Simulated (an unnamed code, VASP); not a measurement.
## SnO in two plane-wave programs

Wanted: the spread between two codes on one cell, functional and k mesh. The cell is generated by rule, not measured, and may not be a known phase. The cell is taken from a series of runs on this material, whose earlier steps may have relaxed, scaled, displaced or heated it; both programs get it as it stands.

Program: the unnamed code. Level of theory: plane waves, with VASP 6.6.1 beside it; PBE. Results are calculated unless marked as measured.

The structure was built from a prototype and need not be the compound's stable phase.

## (1) The starting structure

The structure is orthorhombic, space group Pnma (No. 62). Conventional cell: a = 5.235 Å, b = 4.173 Å, c = 7.228 Å, α = 90.00°, β = 90.00°, γ = 90.00°. Sn has 5 O at 2.41 to 2.66 Å nearest. O has 5 Sn at 2.41 to 2.66 Å nearest. Farther neighbours and most contacts between anions are not listed.

## (2) the unnamed code: single point, PBE, pair 1

The unnamed code runs on its default PAW (the set named soft_2) files.

A single point takes one fixed geometry, so differences don't come from the geometry; what else differs is listed under the comparison.

input.yaml

```yaml
crystal:
  lattice:
    - [-4.1730563351, 0.0, 0.0]
    - [0.0, 0.0, -5.2350607344]
    - [0.0, -7.2279455952, 0.0]
  atoms:
    - { symbol: Sn, position: [0.5, 0.7505306067, 0.1666666667] }
    - { symbol: Sn, position: [0.0, 0.7494693933, 0.6666666667] }
    - { symbol: Sn, position: [0.0, 0.2494693933, 0.3333333333] }
    - { symbol: Sn, position: [0.5, 0.2505306067, 0.8333333333] }
    - { symbol: O, position: [0.0, 0.7576407901, 0.3333333333] }
    - { symbol: O, position: [0.5, 0.7423592099, 0.8333333333] }
    - { symbol: O, position: [0.5, 0.2423592099, 0.1666666667] }
    - { symbol: O, position: [0.0, 0.2576407901, 0.6666666667] }
kpoints:
  mp_grid: { grid: [6, 6, 4] }
hamiltonian:
  xc: pbe
scf:
  occupations: { method: gaussian, width: 0.02 }
output:
  forces: true
  stress: true
  eigenvalues: true
```

The run is started by

```bash
$ dft run input.yaml --threads 4 --pin off --max-ram 7168MiB --backend cpu --events-out ev --progress --plain --runs-dir out
```

Numbers of over 12 decimals in the logs are rounded to 6 here.

What it wrote:

```text
Engine: dft, aarch64-unknown-linux-gnu
Pseudopotentials: kind: paw
Pseudopotential: Sn, paw, valence charge 14, recommended cutoff 420 eV (normal), Sn.paw
Pseudopotential: O, paw, valence charge 6, recommended cutoff 420 eV (normal), O.paw
Functional definition: PBE
  parameter kappa = 0.804
  parameter beta = 0.066725
  exchange = pbe_x(kappa = kappa, mu = beta*pi^2/3)
  correlation = pbe_c(beta = beta)
Crystal: 8 atoms, lattice volume = 157.903 Å³
Basis set: ecut = 420 eV, 3077 PW (Γ), exchange–correlation on 60×72×100 points (8 copies of the dense FFT grid, shifted against one another)
Bands: 48, of which v1, the nominal top of the filled ones, is band 40 counted from 1 (39 counted from 0)
Symmetry: 8 space group operations
Space group: Pnma (ITA 62), of the structure as read, at distance tolerance 5.4e-5 Å
k-points: 48 of 144
Non-local potential: Sn, projectors of the file, l = 0: 2, l = 1: 2, l = 2: 2, l = 3: 2
Non-local potential: O, projectors of the file, l = 0: 2, l = 1: 2, l = 2: 1
PAW form: soft (Blöchl's): semilocal exchange-correlation on the pseudo side does not see the compensation charge
PAW one-centre angular grid: Sn, 590 points (default); XC on 64 Gauss nodes
PAW one-centre angular grid: O, 110 points (default); XC on 64 Gauss nodes
Initial density: superposition of atomic densities (neutral atoms: chi_scale 0, normalization atom), corrected by the library's trained network
Initial wavefunctions: pseudopotential atomic-orbital guess
Functional: x = pbe(κ = 0.804, μ = 0.219515), c = pbe(β = 0.066725)
SCF iter   1: F=—  HF=-26363.191281 eV  |F-HF|=—  |Δ(HF+E_count)|=         —  Δρ=6.18e-3  dr2=5.21e-2  ethr=1.77e-3  ⟨swp⟩=6.1  Hψ=8841  notcnv=0
preconditioner: auto → Resta (q_TF=auto, 2.436 Å⁻¹)  ε∞=3.4  [insulator: Δε(μ)=0.446 eV  Ē_g=17.071 eV  σ=0.020 eV  W_gap=1.00  n_scr=38 (ndim 8)  ℏωp=26.4 eV  f_vac=0.068  D(μ)=0.00/eV (n_scr^D=0)  ε∞_Penn≈3.4]
SCF iter   2: F=—  HF=-26363.184729 eV  |F-HF|=—  |Δ(HF+E_count)|=   6.55e-3  Δρ=4.08e-3  dr2=2.00e-2  ethr=6.51e-5  ⟨swp⟩=2.1  Hψ=3863  notcnv=0  defer=163
SCF iter   3: F=—  HF=-26363.181537 eV  |F-HF|=—  |Δ(HF+E_count)|=   3.19e-3  Δρ=1.32e-3  dr2=1.18e-3  ethr=2.51e-5  ⟨swp⟩=2.0  Hψ=2933  notcnv=0  defer=115
automatic band count: iteration 3 solves 47 bands in place of 48: the levels show a gap, and the empty bands left out lie too high to hold charge; the band table lists the bands solved (type scf.n_extra_bands for more)
SCF iter   4: F=—  HF=-26363.183003 eV  |F-HF|=—  |Δ(HF+E_count)|=   1.47e-3  Δρ=2.50e-4  dr2=1.32e-4  ethr=1.47e-6  ⟨swp⟩=3.0  Hψ=4282  notcnv=0  defer=115
SCF iter   5: F=—  HF=-26363.183058 eV  |F-HF|=—  |Δ(HF+E_count)|=   5.44e-5  Δρ=1.12e-4  dr2=3.29e-5  ethr=1.65e-7  ⟨swp⟩=2.0  Hψ=4057  notcnv=0  defer=115
SCF iter   6: F=—  HF=-26363.183122 eV  |F-HF|=—  |Δ(HF+E_count)|=   6.39e-5  Δρ=5.00e-5  dr2=3.93e-6  ethr=4.12e-8  ⟨swp⟩=2.0  Hψ=4061  notcnv=0  defer=115
SCF iter   7: F=—  HF=-26363.183120 eV  |F-HF|=—  |Δ(HF+E_count)|=   1.24e-6  Δρ=7.84e-6  dr2=1.20e-7  ethr=4.91e-9  ⟨swp⟩=2.0  Hψ=4061  notcnv=0  defer=115
SCF iter   8: F=-26363.183120 eV  HF=-26363.183120 eV  |F-HF|=2.55e-11  |Δ(HF+E_count)|=   3.80e-8  Δρ=1.37e-6  dr2=3.86e-9  ethr=1.25e-10  ⟨swp⟩=9.8  Hψ=9405  notcnv=0
SCF 1 converged in 8 iterations: F = -26363.183120 eV  dr2 = 3.86e-9
  greatest PAW one-centre occupation: 0.993 electrons in one spin orbital (limit 2), on the Sn atom at site 2 (counted from 0), in its partial waves of l = 2
SCF converged after 8 iterations
Free energy (F): -26363.183120 eV
Harris-Foulkes:  -26363.183120 eV  (|F-HF|=2.55e-11)
Internal energy: -26363.183120 eV  (E = F + TS)
E sigma→0 (E₀):  -26363.183120 eV
Fermi energy:    8.963460 eV
--- Per-component energies (eV) ---
  E_band       = -461.832991
  E_kinetic    = 1431.219170
  E_local      = -5308.257351  (includes V_loc(G=0)·N_el)
  E_nonlocal   = 59.495141
  E_hartree    = 2825.056250
  E_xc         = -1828.346836
  E_vxc        = -762.223134  (∫ρ·V_xc dr)
  E_paw        = -17157.038176  (= ΣΔE_a)
  E_vpaw       = -1532.187863  (= ΣTr[D̂ρ^β])
  E_aug_tail   = 0.009297  (compensation charges beyond the density's cutoff)
  E_ewald      = -6385.320616
  E_smearing   = -0.000000  (= −TS)
  E_closure    = 0.000000  (closes the sum)
  Σ components = -26363.183120   (vs F -26363.183120, Δ=0.00e0)
--- Forces (eV/Å), atoms counted from 1 ---
  atom   1  Sn     0.00000000    -0.00495112    -0.09241710
  atom   2  Sn     0.00000000    -0.00495112     0.09241710
  atom   3  Sn     0.00000000     0.00495112     0.09241710
  atom   4  Sn     0.00000000     0.00495112    -0.09241710
  atom   5  O      0.00000000    -0.00157328    -0.17954991
  atom   6  O      0.00000000    -0.00157328     0.17954991
  atom   7  O      0.00000000     0.00157328     0.17954991
  atom   8  O      0.00000000     0.00157328    -0.17954991
  max |Σ_I F_I| component: 5.55e-17 eV/Å
--- Stress (GPa, compression-positive) ---
       -0.001405       0.000000       0.000000
        0.000000      -0.008847       0.000000
        0.000000       0.000000       0.010994
  P = ⅓ Tr σ = 0.0002 GPa (0.002 kbar)
--- Band table (eV; the first three rows and the last of 48) ---
  k-point 0: bands = [... 36 lower, 5.1081, 5.3569, 6.9593, 6.9826, 9.7933, 11.8268, 11.9196, 11.9223, ... 3 higher]
  k-point 1: bands = [... 36 lower, 5.3379, 5.4936, 6.6684, 6.8978, 9.9494, 11.2694, 11.8285, 11.8700, ... 3 higher]
  k-point 2: bands = [... 36 lower, 6.0403, 6.0403, 6.3999, 6.3999, 10.4214, 10.4214, 11.8545, 11.8545, ... 3 higher]
  k-point 47: bands = [... 36 lower, 7.7017, 7.7017, 7.7017, 7.7017, 9.5572, 9.5572, 9.5572, 9.5572, ... 3 higher]
```

It took 5.7 s on 4 threads of Arm Neoverse V2, shared host.

The column dr2 measures how far the density is from self-consistency, as an energy; F and HF (Harris–Foulkes) agree once it is small.

The run ends at a pressure of 0.00 GPa, with forces up to 0.18 eV/Å.

## (3) VASP: single point, PBE, pair 1

The same cell, functional, mesh and smearing now go to VASP, with its own data sets.

Lines of VASP's logs that name or quote its potential files are left out.

INCAR

```
SYSTEM = SnO
PREC = Accurate
ENCUT = 600
EDIFF = 1E-06
NELM = 120
ISMEAR = 0
SIGMA = 0.02
LREAL = .FALSE.
ALGO = Normal
GGA = PE
NBANDS = 49
LORBIT = 11
LWAVE = .FALSE.
LCHARG = .FALSE.
ISIF = 2
LASPH = .TRUE.
GGA_COMPAT = .FALSE.
EFERMI = MIDGAP
KPAR = 2
```

POSCAR

```
SnO
1.0
   -4.1730563351      0.0000000000      0.0000000000
    0.0000000000      0.0000000000     -5.2350607344
    0.0000000000     -7.2279455952      0.0000000000
Sn O
4 4
Direct
    0.5000000000      0.7505306067      0.1666666667
    0.0000000000      0.7494693933      0.6666666667
    0.0000000000      0.2494693933      0.3333333333
    0.5000000000      0.2505306067      0.8333333333
    0.0000000000      0.7576407901      0.3333333333
    0.5000000000      0.7423592099      0.8333333333
    0.5000000000      0.2423592099      0.1666666667
    0.0000000000      0.2576407901      0.6666666667
```

KPOINTS

```
Automatic mesh
0
Gamma
6 6 4
0 0 0
```

Potentials, in the order of the species: Sn_d and O (PBE family, release 64).

The run is started by

```bash
$ mpirun -np 2 vasp_std
```

What it wrote:

```text
[banner, memory and clock lines left out]
running    2 mpi-ranks, on    1 nodes
 distrk:  each k-point on    1 cores,    2 groups
 distr:  one band on    1 cores,    1 groups

 POSCAR found type information on POSCAR SnO
 POSCAR found :  2 types and       8 ions
 LDA part: xc-table for (Slater+PW92), standard interpolation
 POSCAR, INCAR and KPOINTS ok, starting setup
 FFT: planning ... GRIDC
 FFT: planning ... GRID_SOFT
 FFT: planning ... GRID
 WAVECAR not read
 entering main loop
       N       E                     dE             d eps       ncg     rms          rms(c)
DAV:   1     0.109965256462E+04    0.10997E+04   -0.41344E+04  5081   0.262E+03
DAV:   2     0.184409872089E+03   -0.91524E+03   -0.87988E+03  4736   0.745E+02
DAV:   3    -0.290538228096E+02   -0.21346E+03   -0.20068E+03  5490   0.258E+02
DAV:   4    -0.495229747544E+02   -0.20469E+02   -0.19971E+02  5566   0.805E+01
DAV:   5    -0.502648980565E+02   -0.74192E+00   -0.73928E+00  5599   0.158E+01    0.169E+01
DAV:   6    -0.426731659381E+02    0.75917E+01   -0.40463E+01  7609   0.593E+01    0.973E+00
DAV:   7    -0.419674249918E+02    0.70574E+00   -0.68928E+00  5612   0.129E+01    0.347E+00
DAV:   8    -0.419225319160E+02    0.44893E-01   -0.86809E-01  5793   0.426E+00    0.123E+00
DAV:   9    -0.418925043191E+02    0.30028E-01   -0.86078E-02  6732   0.207E+00    0.494E-01
DAV:  10    -0.418965376730E+02   -0.40334E-02   -0.46374E-02  6409   0.135E+00    0.447E-01
DAV:  11    -0.418931666712E+02    0.33710E-02   -0.11596E-02  6710   0.651E-01    0.316E-02
DAV:  12    -0.418933707366E+02   -0.20407E-03   -0.13480E-03  5473   0.169E-01    0.323E-02
DAV:  13    -0.418933947482E+02   -0.24012E-04   -0.14096E-04  6048   0.710E-02    0.137E-02
DAV:  14    -0.418933948319E+02   -0.83623E-07   -0.61647E-05  5845   0.466E-02    0.192E-02
DAV:  15    -0.418933896163E+02    0.52156E-05   -0.17962E-05  5481   0.221E-02    0.407E-03
DAV:  16    -0.418933894163E+02    0.19998E-06   -0.10606E-06  3523   0.710E-03
   1 F= -.41893389E+02 E0= -.41893389E+02  d E =-.145430E-70
```

Parts of OUTCAR (step 3):

```text
ion  position               nearest neighbor table
   1  0.500  0.751  0.167-   5 2.41   5 2.41   6 2.41   7 2.57   7 2.66   3 3.55   3 3.55   4 3.56
                             4 3.56   3 3.56   3 3.56
   2  0.000  0.749  0.667-   6 2.41   6 2.41   5 2.41   8 2.57   8 2.66   4 3.55   4 3.55   3 3.56
                             3 3.56   4 3.56   4 3.56
   3  0.000  0.249  0.333-   7 2.41   7 2.41   8 2.41   5 2.57   5 2.66   1 3.55   1 3.55   2 3.56
                             2 3.56   1 3.56   1 3.56
   4  0.500  0.251  0.833-   8 2.41   8 2.41   7 2.41   6 2.57   6 2.66   2 3.55   2 3.55   1 3.56
                             1 3.56   2 3.56   2 3.56
   5  0.000  0.758  0.333-   1 2.41   1 2.41   2 2.41   3 2.57   3 2.66
   6  0.500  0.742  0.833-   2 2.41   2 2.41   1 2.41   4 2.57   4 2.66
   7  0.500  0.242  0.167-   3 2.41   3 2.41   4 2.41   1 2.57   1 2.66
   8  0.000  0.258  0.667-   4 2.41   4 2.41   3 2.41   2 2.57   2 2.66

  LATTYP: Found a simple orthorhombic cell.
 ALAT       =     4.1730563351
 B/A-ratio  =     1.2544907890
 C/A-ratio  =     1.7320508076

 Subroutine GETGRP returns: Found  8 space group operations
 (whereof  2 operations were pure point group operations)

The static configuration has the point symmetry C_1h.
 The point group associated with its full space group is D_2h.

 Found     48 irreducible k-points:

   k-points           NKPTS =     48   k-points in BZ     NKDIM =     48   number of bands    NBANDS=     49

   dimension x,y,z NGX =    36 NGY =   42 NGZ =   60
   dimension x,y,z NGXF=    72 NGYF=   84 NGZF=  120

   ENCUT  =  600.0 eV  44.10 Ry    6.64 a.u.   8.33 10.46 14.44*2*pi/ulx,y,z

   NELECT =      80.0000    total number of electrons

 k-points in reciprocal lattice and weights: Automatic mesh
   0.00000000  0.00000000  0.00000000       0.007
   0.16666667  0.00000000  0.00000000       0.014
   0.33333333  0.00000000  0.00000000       0.014
   0.50000000  0.00000000  0.00000000       0.007
   0.00000000  0.16666667  0.00000000       0.014
   0.16666667  0.16666667  0.00000000       0.028
   0.33333333  0.16666667  0.00000000       0.028
   0.50000000  0.16666667  0.00000000       0.014
   0.00000000  0.33333333  0.00000000       0.014
[...]
0.33333333  0.50000000  0.50000000       0.014
   0.50000000  0.50000000  0.50000000       0.007

 average (electrostatic) potential at core
       1-101.2003       2-101.2003       3-101.2003       4-101.2003       5 -69.6686
       6 -69.6686       7 -69.6686       8 -69.6686

 E-fermi :   6.4502

 k-point     1 :       0.0000    0.0000    0.0000
  band No.  band energies     occupation
    ...
     36       2.5967      2.00000
     37       2.5971      2.00000
     38       2.8453      2.00000
     39       4.4476      2.00000
     40       4.4686      2.00000
     41       7.2815      0.00000
     42       9.3152      0.00000
     43       9.4036      0.00000
     44       9.4064      0.00000
     45       9.5052      0.00000
    ...

 k-point     2 :       0.1667    0.0000    0.0000
  band No.  band energies     occupation
    ...
     36       2.7539      2.00000
     37       3.0058      2.00000
     38       3.0794      2.00000
     39       4.8545      2.00000
     40       5.0402      2.00000
     41       7.5146      0.00000
     42       8.6250      0.00000
     43       9.3189      0.00000
     44       9.5112      0.00000
     45       9.5180      0.00000
    ...

 k-point     3 :       0.3333    0.0000    0.0000
  band No.  band energies     occupation
    ...
     36       2.4651      2.00000
     37       3.8710      2.00000
     38       4.2663      2.00000
     39       5.3313      2.00000
     40       5.3369      2.00000
     41       7.8366      0.00000
     42       8.2137      0.00000
     43       8.9849      0.00000
     44       9.1915      0.00000
     45       9.1938      0.00000
    ...

  Total       -0.0279742     -0.0382254     -0.0508622      0.0000000     -0.0000000     -0.0000000
  in kB       -0.2838426     -0.3878570     -0.5160773      0.0000000     -0.0000000     -0.0000000
  external PRESSURE =      -0.3959256 kB  Pullay stress =       0.0000000 kB

  energy-cutoff  :      600.00
  volume of cell :      157.90
      direct lattice vectors                 reciprocal lattice vectors
    -4.173056335  0.000000000  0.000000000    -0.239632519  0.000000000  0.000000000
     0.000000000  0.000000000 -5.235060734     0.000000000  0.000000000 -0.191019751
     0.000000000 -7.227945595  0.000000000     0.000000000 -0.138351899  0.000000000

 POSITION                                       TOTAL-FORCE (eV/Angst)
 -----------------------------------------------------------------------------------
     -2.08653     -1.20466     -3.92907         0.000000     -0.004975     -0.088342
      0.00000     -4.81863     -3.92352        -0.000000     -0.004975      0.088342
      0.00000     -2.40932     -1.30599        -0.000000      0.004975      0.088342
     -2.08653     -6.02329     -1.31154         0.000000      0.004975     -0.088342
      0.00000     -2.40932     -3.96630         0.000000     -0.001492     -0.174677
     -2.08653     -6.02329     -3.88630        -0.000000     -0.001492      0.174677
     -2.08653     -1.20466     -1.26877        -0.000000      0.001492      0.174677
      0.00000     -4.81863     -1.34877         0.000000      0.001492     -0.174677
 -----------------------------------------------------------------------------------
    total drift:                               -0.000000     -0.000000      0.000000

  FREE ENERGIE OF THE ION-ELECTRON SYSTEM (eV)
  ---------------------------------------------------
  free  energy   TOTEN  =       -41.8933894163 eV

  energy  without entropy=      -41.8933894163  energy(sigma->0) =      -41.89338942

 total charge
# of ion       s       p       d       tot
------------------------------------------
    1        1.411   0.590  10.008  12.009
    2        1.411   0.590  10.008  12.009
    3        1.411   0.590  10.008  12.009
    4        1.411   0.590  10.008  12.009
    5        1.600   3.284   0.000   4.884
    6        1.600   3.284   0.000   4.884
    7        1.600   3.284   0.000   4.884
    8        1.600   3.284   0.000   4.884
--------------------------------------------------
tot         12.042  15.496  40.034  67.572

[... 3 further parts left out ...]
```

The run ends at a pressure of -0.04 GPa, with forces up to 0.17 eV/Å.

## (4) Differences

Known differences besides the potentials themselves: the cutoff is 420 eV in the unnamed code and 600 eV in VASP. Total energies have different zeros and are not compared.

The two programs side by side:

| quantity | unnamed code | VASP | difference |
| --- | --- | --- | --- |
| pressure (GPa) | 0.00 | -0.04 | +0.04 |
| gap on the k mesh (eV) | 0.502 | 0.499 | +0.003 |

Forces (eV/Å; atoms numbered as in POSCAR):

| atom | unnamed code x, y, z | VASP x, y, z |
| --- | --- | --- |
| Sn1 | 0.000, -0.005, -0.092 | 0.000, -0.005, -0.088 |
| Sn2 | 0.000, -0.005, 0.092 | 0.000, -0.005, 0.088 |
| Sn3 | 0.000, 0.005, 0.092 | 0.000, 0.005, 0.088 |
| Sn4 | 0.000, 0.005, -0.092 | 0.000, 0.005, -0.088 |
| O5 | 0.000, -0.002, -0.180 | 0.000, -0.001, -0.175 |
| O6 | 0.000, -0.002, 0.180 | 0.000, -0.001, 0.175 |
| O7 | 0.000, 0.002, 0.180 | 0.000, 0.001, 0.175 |
| O8 | 0.000, 0.002, -0.180 | 0.000, 0.001, -0.175 |

The forces differ by 2.6 meV/Å r.m.s., which is 3.2 % of the r.m.s. force of 0.080 eV/Å (both taken over all components). A gap on the mesh is an upper bound, since the band edges may lie between its points.

(Continued in part 2 of 2.)

[Lines on the potential files, build, host, timing and source positions are cut from VASP's logs without a mark.]

[Logs are printed without paths, hosts, clocks, repeated set-up lines and the standing remarks that a program may print on its own settings, such as how far it seeks lower states.]

[Hosts, paths, dates, database ids (printed as entryN), source tags and the programs' standing remarks are cut or masked in the printed files.]

[VASP runs that did not converge can be left out without a line of their own.]
